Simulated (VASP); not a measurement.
Take Li$_{3}$N (alpha), against free atoms with fixed spin and no zero-point term, in VASP with PAW potentials, and its cohesive energy.

Q: One run gives 3.41 eV/atom. Which level is it?
(A) PBEsol
(B) PBE
(C) LDA

A: C, LDA.  The others give 3.02 (PBEsol), 2.90 (PBE).

Only levels that ran to the end are used. Left out are those held back, those with too coarse a band path, GW runs whose mesh misses a band edge, hybrids' fits of cells that aren't cubic and levels without matching references; a question may draw on a part of the rest.
